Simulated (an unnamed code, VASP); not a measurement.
## Ga2AsP in two plane-wave programs

One calculation is typed for both programs; each brings its own data sets. How far apart do they land? The cell is generated by rule, not measured, and may not be a known phase. The cell is taken from a series of runs on this material, whose earlier steps may have relaxed, scaled, displaced or heated it; both programs get it as it stands.

Method: plane waves, with VASP 6.6.1 beside it; LDA, in the unnamed code.

The structure was built from a prototype and need not be the compound's stable phase.

## (1) The starting structure

It takes space group P-4m2 (No. 115, tetragonal). Conventional cell: a = 3.887 Å, b = 3.887 Å, c = 32.972 Å, α = 90.00°, β = 90.00°, γ = 90.00°. Nearest to Ga lie 2 P at 2.35 Å and 2 As at 2.41 Å. Ga has 4 As at 2.41 Å nearest. Nearest to Ga lie 4 As at 2.41 Å. Ga has 4 P at 2.35 Å nearest. Nearest to Ga lie 4 P at 2.35 Å. Farther neighbours are not listed.

## (2) VASP: relaxation of cell and atoms, LDA

The relaxed volume is the usual yardstick between codes: in a stiff, nearly cubic crystal its relative difference is about their pressure difference at one cell divided by the bulk modulus.

Lines of VASP's logs that name or quote its potential files are left out.

INCAR reads:

```
SYSTEM = Ga2AsP
PREC = Accurate
ENCUT = 500
EDIFF = 1E-07
NELM = 120
ISMEAR = 0
SIGMA = 0.01
LREAL = .FALSE.
ALGO = Normal
GGA = PW92
NBANDS = 133
LORBIT = 11
LWAVE = .FALSE.
LCHARG = .FALSE.
ISIF = 3
IBRION = 2
NSW = 80
EDIFFG = -0.005
LASPH = .TRUE.
GGA_COMPAT = .FALSE.
NELMIN = 4
EFERMI = MIDGAP
KPAR = 4
```

POSCAR reads:

```
Ga2AsP
1.0
    3.8867800000      0.0000000000      0.0000000000
    0.0000000000      3.8867800000      0.0000000000
    0.0000000000      0.0000000000     32.9718510000
Ga As P
12 6 6
Direct
    0.0000000000      0.0000000000      0.9909317345
    0.5000000000      0.5000000000      0.0772398856
    0.0000000000      0.0000000000      0.1636175355
    0.5000000000      0.5000000000      0.2500000076
    0.0000000000      0.0000000000      0.3363824797
    0.5000000000      0.5000000000      0.4227601295
    0.0000000000      0.0000000000      0.5090682807
    0.5000000000      0.5000000000      0.5894212612
    0.0000000000      0.0000000000      0.6697092013
    0.5000000000      0.5000000000      0.7500000076
    0.0000000000      0.0000000000      0.8302908138
    0.5000000000      0.5000000000      0.9105787540
    0.5000000000      0.0000000000      0.0341230464
    0.0000000000      0.5000000000      0.1204287560
    0.5000000000      0.0000000000      0.2068078010
    0.0000000000      0.5000000000      0.2931922142
    0.5000000000      0.0000000000      0.3795712591
    0.0000000000      0.5000000000      0.4658769688
    0.5000000000      0.0000000000      0.5492119930
    0.0000000000      0.5000000000      0.6295632902
    0.5000000000      0.0000000000      0.7098558707
    0.0000000000      0.5000000000      0.7901441445
    0.5000000000      0.0000000000      0.8704367250
    0.0000000000      0.5000000000      0.9507880222
```

KPOINTS reads:

```
Automatic mesh
0
Gamma
8 8 1
0 0 0
```

Potentials, in the order of the species: Ga_d, As and P (LDA family, release 64).

Launch:

```console
$ mpirun -np 4 vasp_std
```

Numbers of over 12 decimals in the logs are rounded to 6 here.

The program printed:

```text
[banner, memory and clock lines left out]
running    4 mpi-ranks, on    1 nodes
 distrk:  each k-point on    1 cores,    4 groups
 distr:  one band on    1 cores,    1 groups

 POSCAR found type information on POSCAR GaAsP
 POSCAR found :  3 types and      24 ions
|                                                                             |
|               ----> ADVICE to this user running VASP <----                  |
|                                                                             |
|     You have a (more or less) 'large supercell' and for larger cells it     |
|     might be more efficient to use real-space projection operators.         |
|     Therefore, try LREAL= Auto in the INCAR file.                           |
|     Mind: For very accurate calculation, you might also keep the            |
|     reciprocal projection scheme (i.e. LREAL=.FALSE.).                      |
|                                                                             |

|                                                                             |
|               ----> ADVICE to this user running VASP <----                  |
|                                                                             |
|     You enforced a specific xc type in the INCAR file but a different       |
|     [... a line on the potential file left out ...]
|     I HOPE YOU KNOW WHAT YOU ARE DOING!                                     |
|                                                                             |

 LDA part: xc-table for (Slater(with rela. corr.)+PW92), standard interpolation
 POSCAR, INCAR and KPOINTS ok, starting setup
 FFT: planning ... GRIDC
 FFT: planning ... GRID_SOFT
 FFT: planning ... GRID
 WAVECAR not read
 entering main loop
       N       E                     dE             d eps       ncg     rms          rms(c)
DAV:   1     0.246758639433E+04    0.24676E+04   -0.85837E+04  4322   0.234E+03
DAV:   2     0.484949725520E+03   -0.19826E+04   -0.18983E+04  3998   0.681E+02
DAV:   3    -0.647624730652E+02   -0.54971E+03   -0.51492E+03  4955   0.228E+02
DAV:   4    -0.119130637591E+03   -0.54368E+02   -0.53124E+02  4610   0.690E+01
DAV:   5    -0.123683945640E+03   -0.45533E+01   -0.45311E+01  5940   0.206E+01    0.136E+01
DAV:   6    -0.120881311834E+03    0.28026E+01   -0.50409E+00  5706   0.139E+01    0.777E+00
DAV:   7    -0.120357682446E+03    0.52363E+00   -0.28029E+00  4674   0.442E+00    0.196E+00
DAV:   8    -0.120328299966E+03    0.29382E-01   -0.47240E-01  4650   0.518E+00    0.488E-01
DAV:   9    -0.120329589602E+03   -0.12896E-02   -0.90353E-02  5143   0.297E+00    0.201E-01
DAV:  10    -0.120329808731E+03   -0.21913E-03   -0.14712E-02  5476   0.117E+00    0.107E-01
DAV:  11    -0.120330367312E+03   -0.55858E-03   -0.56295E-03  5066   0.417E-01    0.733E-02
DAV:  12    -0.120330416835E+03   -0.49523E-04   -0.11436E-03  4911   0.382E-01    0.230E-02
DAV:  13    -0.120330441142E+03   -0.24306E-04   -0.31822E-04  6340   0.159E-01    0.122E-02
DAV:  14    -0.120330449596E+03   -0.84545E-05   -0.97720E-05  5034   0.440E-02    0.820E-03
DAV:  15    -0.120330450347E+03   -0.75076E-06   -0.65870E-06  5495   0.440E-02    0.294E-03
DAV:  16    -0.120330450263E+03    0.84121E-07   -0.21454E-06  5220   0.222E-02    0.100E-03
DAV:  17    -0.120330450313E+03   -0.49888E-07   -0.80628E-07  3874   0.731E-03
   1 F= -.12033045E+03 E0= -.12033045E+03  d E =-.120330E+03
[...]
2 F= -.12033091E+03 E0= -.12033091E+03  d E =-.461546E-03
[...]
3 F= -.12033104E+03 E0= -.12033104E+03  d E =-.588316E-03
[...]
4 F= -.12033104E+03 E0= -.12033104E+03  d E =-.587969E-03
[...]
5 F= -.12033105E+03 E0= -.12033105E+03  d E =-.163957E-04
[...]
6 F= -.12033107E+03 E0= -.12033107E+03  d E =-.344999E-04
 curvature:  -1.38 expect dE=-0.226E-04 dE for cont linesearch -0.612E-06
 trial: gam= 0.59894 g(F)=  0.160E-04 g(S)=  0.321E-06 ort = 0.306E-05 (trialstep = 0.100E+01)
 search vector abs. value=  0.276E-04
 bond charge predicted
       N       E                     dE             d eps       ncg     rms          rms(c)
DAV:   1    -0.120331082137E+03   -0.93585E-05   -0.15470E-03  4302   0.114E-01    0.116E-02
DAV:   2    -0.120331088535E+03   -0.63979E-05   -0.94949E-05  5604   0.451E-02    0.566E-03
DAV:   3    -0.120331088836E+03   -0.30081E-06   -0.10496E-05  5323   0.141E-02    0.285E-03
DAV:   4    -0.120331088685E+03    0.15121E-06   -0.72803E-07  4652   0.637E-03    0.147E-03
DAV:   5    -0.120331088653E+03    0.32051E-07   -0.22104E-07  2890   0.595E-03
   7 F= -.12033109E+03 E0= -.12033109E+03  d E =-.158712E-04
 trial-energy change:   -0.000016  1 .order   -0.000015   -0.000018   -0.000012
 step:   1.8055(harm=  2.9209)  dis= 0.00091  next Energy=  -120.331094 (dE=-0.211E-04)
 reached required accuracy - stopping structural energy minimisation
```

Hardware: 4 MPI ranks of Intel Xeon 6975P-C (Granite Rapids), shared host.

Parts of OUTCAR (step 2):

```text
ion  position               nearest neighbor table
   1  0.000  0.000  0.991-  24 2.35  24 2.35  13 2.41  13 2.41
   2  0.500  0.500  0.077-  13 2.41  13 2.41  14 2.41  14 2.41
   3  0.000  0.000  0.164-  14 2.41  14 2.41  15 2.41  15 2.41
   4  0.500  0.500  0.250-  16 2.41  16 2.41  15 2.41  15 2.41
   5  0.000  0.000  0.336-  17 2.41  17 2.41  16 2.41  16 2.41
   6  0.500  0.500  0.423-  18 2.41  18 2.41  17 2.41  17 2.41
   7  0.000  0.000  0.509-  19 2.35  19 2.35  18 2.41  18 2.41
   8  0.500  0.500  0.589-  20 2.35  20 2.35  19 2.35  19 2.35
   9  0.000  0.000  0.670-  20 2.35  20 2.35  21 2.35  21 2.35
  10  0.500  0.500  0.750-  22 2.35  22 2.35  21 2.35  21 2.35
  11  0.000  0.000  0.830-  23 2.35  23 2.35  22 2.35  22 2.35
  12  0.500  0.500  0.911-  23 2.35  23 2.35  24 2.35  24 2.35
  13  0.500  0.000  0.034-   2 2.41   2 2.41   1 2.41   1 2.41
  14  0.000  0.500  0.120-   3 2.41   3 2.41   2 2.41   2 2.41
  15  0.500  0.000  0.207-   3 2.41   3 2.41   4 2.41   4 2.41
  16  0.000  0.500  0.293-   5 2.41   5 2.41   4 2.41   4 2.41
  17  0.500  0.000  0.380-   5 2.41   5 2.41   6 2.41   6 2.41
  18  0.000  0.500  0.466-   6 2.41   6 2.41   7 2.41   7 2.41
  19  0.500  0.000  0.549-   7 2.35   7 2.35   8 2.35   8 2.35
  20  0.000  0.500  0.630-   8 2.35   8 2.35   9 2.35   9 2.35
  21  0.500  0.000  0.710-  10 2.35  10 2.35   9 2.35   9 2.35
  22  0.000  0.500  0.790-  10 2.35  10 2.35  11 2.35  11 2.35
  23  0.500  0.000  0.870-  12 2.35  12 2.35  11 2.35  11 2.35
  24  0.000  0.500  0.951-   1 2.35   1 2.35  12 2.35  12 2.35

  LATTYP: Found a simple tetragonal cell.
 ALAT       =     3.8867800000
 C/A-ratio  =     8.4830762225

 Subroutine GETGRP returns: Found  8 space group operations
 (whereof  4 operations were pure point group operations)

The static configuration has the point symmetry C_2v.
 The point group associated with its full space group is D_2d.

 Found     15 irreducible k-points:

   k-points           NKPTS =     15   k-points in BZ     NKDIM =     15   number of bands    NBANDS=    133

   dimension x,y,z NGX =    28 NGY =   28 NGZ =  240
   dimension x,y,z NGXF=    56 NGYF=   56 NGZF=  480

   ENCUT  =  500.0 eV  36.75 Ry    6.06 a.u.   7.09  7.09 60.12*2*pi/ulx,y,z

   NELECT =     216.0000    total number of electrons

 k-points in reciprocal lattice and weights: Automatic mesh
   0.00000000  0.00000000  0.00000000       0.016
   0.12500000  0.00000000  0.00000000       0.062
   0.25000000  0.00000000  0.00000000       0.062
   0.37500000  0.00000000  0.00000000       0.062
   0.50000000  0.00000000  0.00000000       0.031
   0.12500000  0.12500000  0.00000000       0.062
   0.25000000  0.12500000  0.00000000       0.125
   0.37500000  0.12500000  0.00000000       0.125
   0.50000000  0.12500000  0.00000000       0.062
[...]
0.50000000  0.37500000  0.00000000       0.062
   0.50000000  0.50000000  0.00000000       0.016

 average (electrostatic) potential at core
       1 -66.8282       2 -66.7969       3 -66.7955       4 -66.7952       5 -66.7955
       6 -66.7969       7 -66.8282       8 -66.8571       9 -66.8584      10 -66.8585
      11 -66.8584      12 -66.8571      13 -53.0201      14 -53.0283      15 -53.0282
      16 -53.0282      17 -53.0283      18 -53.0201      19 -84.9253      20 -84.9137
      21 -84.9140      22 -84.9140      23 -84.9137      24 -84.9253

 E-fermi :   5.0367

 k-point     1 :       0.0000    0.0000    0.0000
  band No.  band energies     occupation
    ...
    104       4.1504      2.00000
    105       4.1504      2.00000
    106       4.4156      2.00000
    107       4.5509      2.00000
    108       4.5509      2.00000
    109       5.5225      0.00000
    110       5.5443      0.00000
    111       5.5791      0.00000
    112       5.7493      0.00000
    113       5.8171      0.00000
    ...

 k-point     2 :       0.1250    0.0000    0.0000
  band No.  band energies     occupation
    ...
    104       3.9909      2.00000
    105       4.1364      2.00000
    106       4.1687      2.00000
    107       4.1735      2.00000
    108       4.5030      2.00000
    109       5.7879      0.00000
    110       5.9612      0.00000
    111       6.1882      0.00000
    112       6.3474      0.00000
    113       6.4208      0.00000
    ...

 k-point     3 :       0.2500    0.0000    0.0000
  band No.  band energies     occupation
    ...
    104       3.5854      2.00000
    105       3.6018      2.00000
    106       3.8095      2.00000
    107       4.0567      2.00000
    108       4.3313      2.00000
    109       6.1386      0.00000
    110       6.2168      0.00000
    111       6.2434      0.00000
    112       6.3679      0.00000
    113       6.4291      0.00000
    ...

  Total       -0.0128531     -0.0128531     -0.0223466      0.0000000      0.0000000      0.0000000
  in kB       -0.0412567     -0.0412567     -0.0717293      0.0000000      0.0000000      0.0000000
  external PRESSURE =      -0.0514142 kB  Pullay stress =       0.0000000 kB

  energy-cutoff  :      500.00
  volume of cell :      499.14
      direct lattice vectors                 reciprocal lattice vectors
     3.889241883  0.000000000  0.000000000     0.257119518  0.000000000  0.000000000
     0.000000000  3.889241883  0.000000000     0.000000000  0.257119518  0.000000000
     0.000000000  0.000000000 32.998525506     0.000000000  0.000000000  0.030304384

 POSITION                                       TOTAL-FORCE (eV/Angst)
 -----------------------------------------------------------------------------------
      0.00000      0.00000     32.69673         0.000000      0.000000     -0.001009
      1.94462      1.94462      2.54844         0.000000      0.000000     -0.004470
      0.00000      0.00000      5.39913         0.000000      0.000000     -0.000546
      1.94462      1.94462      8.24963         0.000000      0.000000      0.000000
      0.00000      0.00000     11.10013         0.000000      0.000000      0.000546
      1.94462      1.94462     13.95083         0.000000      0.000000      0.004470
      0.00000      0.00000     16.80106         0.000000      0.000000      0.001009
      1.94462      1.94462     19.45042         0.000000      0.000000      0.004552
      0.00000      0.00000     22.09942         0.000000      0.000000      0.000589
      1.94462      1.94462     24.74889         0.000000      0.000000      0.000000
      0.00000      0.00000     27.39837         0.000000      0.000000     -0.000589
      1.94462      1.94462     30.04737         0.000000      0.000000     -0.004552
      1.94462      0.00000      1.12479         0.000000      0.000000     -0.003648
      0.00000      1.94462      3.97390         0.000000      0.000000     -0.002207
      1.94462      0.00000      6.82435         0.000000      0.000000     -0.000059
      0.00000      1.94462      9.67492         0.000000      0.000000      0.000059
      1.94462      0.00000     12.52536         0.000000      0.000000      0.002207
      0.00000      1.94462     15.37447         0.000000      0.000000      0.003648
      1.94462      0.00000     18.12444         0.000000      0.000000      0.003690
      0.00000      1.94462     20.77472         0.000000      0.000000      0.002282
      1.94462      0.00000     23.42421         0.000000      0.000000      0.000051
      0.00000      1.94462     26.07358         0.000000      0.000000     -0.000051
      1.94462      0.00000     28.72307         0.000000      0.000000     -0.002282
      0.00000      1.94462     31.37335         0.000000      0.000000     -0.003690
 -----------------------------------------------------------------------------------
    total drift:                                0.000000      0.000000      0.000003

  FREE ENERGIE OF THE ION-ELECTRON SYSTEM (eV)
  ---------------------------------------------------
  free  energy   TOTEN  =      -120.3310886528 eV

  energy  without entropy=     -120.3310886528  energy(sigma->0) =     -120.33108865

 reached required accuracy - stopping structural energy minimisation

 total charge
# of ion       s       p       d       tot
------------------------------------------
    1        0.886   0.861  10.007  11.754
    2        0.895   0.854  10.002  11.750
    3        0.895   0.853  10.002  11.750
    4        0.895   0.853  10.002  11.750
    5        0.895   0.853  10.002  11.750
    6        0.895   0.854  10.002  11.750
    7        0.886   0.861  10.007  11.754
    8        0.877   0.868  10.013  11.757
    9        0.877   0.868  10.012  11.757
   10        0.876   0.869  10.013  11.758
   11        0.877   0.868  10.012  11.757
   12        0.877   0.868  10.013  11.757
   13        1.214   1.632   0.034   2.879
   14        1.214   1.629   0.035   2.878
   15        1.215   1.629   0.035   2.878
   16        1.215   1.629   0.035   2.878
   17        1.214   1.629   0.035   2.878
   18        1.214   1.632   0.034   2.879
   19        1.025   1.516   0.000   2.542
   20        1.025   1.519   0.000   2.544
   21        1.025   1.519   0.000   2.544
   22        1.025   1.519   0.000   2.544
   23        1.025   1.519   0.000   2.544
   24        1.025   1.516   0.000   2.542
--------------------------------------------------
tot         24.065  29.215 120.294 173.574

[... 3 further parts left out ...]
```

The run keeps the 8 symmetry operations of its start, so it cannot find a distortion of lower symmetry.

[end of part 1 of 2]

[Lines on the potential files, build, host, timing and source positions are cut from VASP's logs without a mark.]

[Logs are printed without paths, hosts, clocks, repeated set-up lines and the standing remarks that a program may print on its own settings, such as how far it seeks lower states.]

[Hosts, paths, dates, database ids (printed as entryN), source tags and the programs' standing remarks are cut or masked in the printed files.]

[VASP runs that did not converge can be left out without a line of their own.]
